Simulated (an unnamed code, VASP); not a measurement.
# Si in two plane-wave programs

Wanted: the spread between two codes on one cell, functional and k mesh. The cell is taken from a series of runs on this material, whose earlier steps may have relaxed, scaled, displaced or heated it; both programs get it as it stands.

Main program and level: unnamed code; plane waves, with VASP 6.6.1 beside it; HSE06.

### Step 1. The structure

It takes space group Fd-3m (No. 227, cubic). Conventional cell: a = 5.433 Å, b = 5.433 Å, c = 5.433 Å, α = 90.00°, β = 90.00°, γ = 90.00°. Si has 4 Si at 2.35 Å nearest.

### Step 2. VASP: single point, HSE06

A single point takes one fixed geometry, so differences don't come from the geometry; what else differs is listed under the comparison.

Lines of VASP's logs that name or quote its potential files are left out.

The run reads the wave functions of an earlier VASP run, which isn't shown here.

INCAR

```
SYSTEM = Si
PREC = Accurate
ENCUT = 400
EDIFF = 1E-06
NELM = 100
ISMEAR = -1
SIGMA = 0.02
LREAL = .FALSE.
ALGO = Normal
LHFCALC = .TRUE.
AEXX = 0.25
GGA = PE
HFSCREEN = 0.208
LASPH = .TRUE.
NBANDS = 18
PRECFOCK = Fast
LORBIT = 11
LWAVE = .FALSE.
LCHARG = .FALSE.
KPAR = 8
ISIF = 2
```

POSCAR

```
Si
1.0
    3.8420090000      0.0000000000      0.0000000000
   -1.9210045000      3.3272773956      0.0000000000
    0.0000000000      0.0000000000      9.4085028201
Si
6
Direct
    0.0000000000      0.0000000000      0.4999785823
    0.0000000000      0.0000000000      0.7500214177
    0.3333333333      0.6666666667      0.8333119156
    0.3333333333      0.6666666667      0.0833547511
    0.6666666667      0.3333333333      0.1666452489
    0.6666666667      0.3333333333      0.4166880844
```

KPOINTS

```
Automatic mesh
0
Gamma
6 6 2
0 0 0
```

PAW data sets: Si (PBE family, release 64).

Command:

```console
$ mpirun -np 8 vasp_std
```

Numbers of over 12 decimals in the logs are rounded to 6 here.

What it wrote:

```text
[banner, memory and clock lines left out]
running    8 mpi-ranks, on    1 nodes
 distrk:  each k-point on    1 cores,    8 groups
 distr:  one band on    1 cores,    1 groups

 POSCAR found type information on POSCAR Si
 POSCAR found :  1 types and       6 ions
|                                                                             |
|           W    W    AA    RRRRR   N    N  II  N    N   GGGG   !!!           |
|           W    W   A  A   R    R  NN   N  II  NN   N  G    G  !!!           |
|           W    W  A    A  R    R  N N  N  II  N N  N  G       !!!           |
|           W WW W  AAAAAA  RRRRR   N  N N  II  N  N N  G  GGG   !            |
|           WW  WW  A    A  R   R   N   NN  II  N   NN  G    G                |
|           W    W  A    A  R    R  N    N  II  N    N   GGGG   !!!           |
|                                                                             |
|     For optimal performance we recommend to set                             |
|       NCORE = 2 up to number-of-cores-per-socket                            |
|     NCORE specifies how many cores store one orbital (NPAR=cpu/NCORE).      |
|     This setting can greatly improve the performance of VASP for DFT.       |
|     The default, NCORE=1 might be grossly inefficient on modern             |
|     multi-core architectures or massively parallel machines. Do your        |
|     Unfortunately you need to use the default for GW and RPA                |
|     calculations (for HF NCORE is supported but not extensively tested      |
|     yet).                                                                   |
|                                                                             |

 LDA part: xc-table for (Slater+PW92), standard interpolation
 found WAVECAR, reading the header
 POSCAR, INCAR and KPOINTS ok, starting setup
 FFT: planning ... GRIDC
 FFT: planning ... GRID_SOFT
 FFT: planning ... GRID
 reading WAVECAR
 the WAVECAR file was read successfully
 initial charge from wavefunction
 entering main loop
       N       E                     dE             d eps       ncg     rms          rms(c)
DAV:   1    -0.376203279277E+02   -0.37620E+02   -0.11137E+00   504   0.673E+00    0.601E+00
DAV:   2    -0.376296301235E+02   -0.93022E-02   -0.33386E-02   606   0.109E+00    0.389E+00
DAV:   3    -0.376284806795E+02    0.11494E-02   -0.92708E-04   626   0.157E-01    0.232E+00
DAV:   4    -0.376279186384E+02    0.56204E-03   -0.12768E-04   592   0.671E-02    0.134E+00
DAV:   5    -0.376277134521E+02    0.20519E-03   -0.48357E-05   550   0.414E-02    0.768E-01
DAV:   6    -0.376276465452E+02    0.66907E-04   -0.18334E-05   562   0.248E-02    0.439E-01
DAV:   7    -0.376276218358E+02    0.24709E-04   -0.79042E-06   582   0.161E-02    0.247E-01
DAV:   8    -0.376276151029E+02    0.67329E-05   -0.23899E-06   380   0.882E-03    0.142E-01
DAV:   9    -0.376276135525E+02    0.15504E-05   -0.87658E-07   300   0.545E-03    0.815E-02
DAV:  10    -0.376276131088E+02    0.44372E-06   -0.39261E-07   302   0.369E-03
   1 F= -.37627613E+02 E0= -.37627613E+02  d E =-.130023E-10
```

Hardware: 8 MPI ranks of Intel Xeon Platinum 8488C (Sapphire Rapids), shared host.

OUTCAR, selected parts (step 2):

```text
ion  position               nearest neighbor table
   1  0.000  0.000  0.500-   2 2.35   6 2.35   6 2.35   6 2.35
   2  0.000  0.000  0.750-   1 2.35   3 2.35   3 2.35   3 2.35
   3  0.333  0.667  0.833-   4 2.35   2 2.35   2 2.35   2 2.35
   4  0.333  0.667  0.083-   3 2.35   5 2.35   5 2.35   5 2.35
   5  0.667  0.333  0.167-   6 2.35   4 2.35   4 2.35   4 2.35
   6  0.667  0.333  0.417-   5 2.35   1 2.35   1 2.35   1 2.35

  LATTYP: Found a hexagonal cell.
 ALAT       =     3.8420090000
 C/A-ratio  =     2.4488497607

 Subroutine GETGRP returns: Found 12 space group operations
 (whereof  6 operations were pure point group operations)

The static configuration has the point symmetry C_3v.
 The point group associated with its full space group is D_3d.

 Found     14 irreducible k-points:

   k-points           NKPTS =     14   k-points in BZ     NKDIM =     72   number of bands    NBANDS=     18

   dimension x,y,z NGX =    28 NGY =   28 NGZ =   64
   dimension x,y,z NGXF=    56 NGYF=   56 NGZF=  128

   ENCUT  =  400.0 eV  29.40 Ry    5.42 a.u.   6.27  6.27 15.34*2*pi/ulx,y,z

   NELECT =      24.0000    total number of electrons

 k-points in reciprocal lattice and weights: Automatic mesh
   0.00000000  0.00000000  0.00000000       0.014
   0.16666667 -0.00000000  0.00000000       0.083
   0.33333333 -0.00000000  0.00000000       0.083
   0.50000000  0.00000000  0.00000000       0.042
   0.16666667  0.16666667  0.00000000       0.083
   0.33333333  0.16666667  0.00000000       0.167
   0.33333333  0.33333333  0.00000000       0.028
   0.00000000  0.00000000  0.50000000       0.014
   0.16666667 -0.00000000  0.50000000       0.083
[...]
0.33333333  0.16666667  0.50000000       0.167
   0.33333333  0.33333333  0.50000000       0.028

  exchange ACFDT corr.  =         0.00000000  see jH, gK, PRB 81, 115126

 average (electrostatic) potential at core
       1 -79.5568       2 -79.5568       3 -79.5568       4 -79.5568       5 -79.5568
       6 -79.5568

 E-fermi :   5.8985

 k-point     1 :       0.0000    0.0000    0.0000
  band No.  band energies     occupation
    ...
      8       4.3737      2.00000
      9       4.3737      2.00000
     10       5.4584      2.00000
     11       5.4584      2.00000
     12       5.4691      2.00000
     13       7.9362      0.00000
     14       7.9362      0.00000
     15       8.7839      0.00000
     16       8.7839      0.00000
     17       8.7899      0.00000
    ...

 k-point     2 :       0.1667   -0.0000    0.0000
  band No.  band energies     occupation
    ...
      8       3.2628      2.00000
      9       3.4844      2.00000
     10       4.3142      2.00000
     11       4.7622      2.00000
     12       5.0190      2.00000
     13       8.1450      0.00000
     14       8.6980      0.00000
     15       8.8987      0.00000
     16       9.2208      0.00000
     17       9.7601      0.00000
    ...

 k-point     3 :       0.3333   -0.0000    0.0000
  band No.  band energies     occupation
    ...
      8       2.0476      2.00000
      9       2.6397      2.00000
     10       3.7446      2.00000
     11       3.8597      2.00000
     12       3.8859      2.00000
     13       7.0268      0.00000
     14       8.1673      0.00000
     15       8.3563      0.00000
     16       8.4847      0.00000
     17       9.8058      0.00000
    ...

  Total        0.1087031      0.1087031     -0.1110305     -0.0000000     -0.0000000      0.0000000
  in kB        1.4480531      1.4480531     -1.4790568     -0.0000000     -0.0000000      0.0000000
  external PRESSURE =       0.4723498 kB  Pullay stress =       0.0000000 kB

  energy-cutoff  :      400.00
  volume of cell :      120.27
      direct lattice vectors                 reciprocal lattice vectors
     3.842009000  0.000000000  0.000000000     0.260280494  0.150273013  0.000000000
    -1.921004500  3.327277396  0.000000000     0.000000000  0.300546026  0.000000000
     0.000000000  0.000000000  9.408502820     0.000000000  0.000000000  0.106286836

 POSITION                                       TOTAL-FORCE (eV/Angst)
 -----------------------------------------------------------------------------------
      0.00000      0.00000      4.70405         0.000000     -0.000000     -0.001375
      0.00000      0.00000      7.05658        -0.000000      0.000000      0.001375
     -0.00000      2.21818      7.84022        -0.000000     -0.000000     -0.001375
     -0.00000      2.21818      0.78424        -0.000000      0.000000      0.001375
      1.92100      1.10909      1.56788         0.000000     -0.000000     -0.001375
      1.92100      1.10909      3.92041        -0.000000      0.000000      0.001375
 -----------------------------------------------------------------------------------
    total drift:                                0.000000     -0.000000      0.000000

  FREE ENERGIE OF THE ION-ELECTRON SYSTEM (eV)
  ---------------------------------------------------
  free  energy   TOTEN  =       -37.6276131088 eV

  energy  without entropy=      -37.6276131088  energy(sigma->0) =      -37.62761311

 total charge
# of ion       s       p       d       tot
------------------------------------------
    1        0.759   0.963   0.000   1.722
    2        0.759   0.963   0.000   1.722
    3        0.759   0.963   0.000   1.722
    4        0.759   0.963   0.000   1.722
    5        0.759   0.963   0.000   1.722
    6        0.759   0.963   0.000   1.722
--------------------------------------------------
tot          4.555   5.779   0.000  10.334

[... 3 further parts left out ...]
```

The run ends at a pressure of 0.05 GPa, with forces up to 0.0014 eV/Å.

(Continued in part 2 of 2.)

[Lines on the potential files, build, host, timing and source positions are cut from VASP's logs without a mark.]

[Logs are printed without paths, hosts, clocks, repeated set-up lines and the standing remarks that a program may print on its own settings, such as how far it seeks lower states.]

[Hosts, paths, dates, database ids (printed as entryN), source tags and the programs' standing remarks are cut or masked in the printed files.]

[VASP runs that did not converge can be left out without a line of their own.]
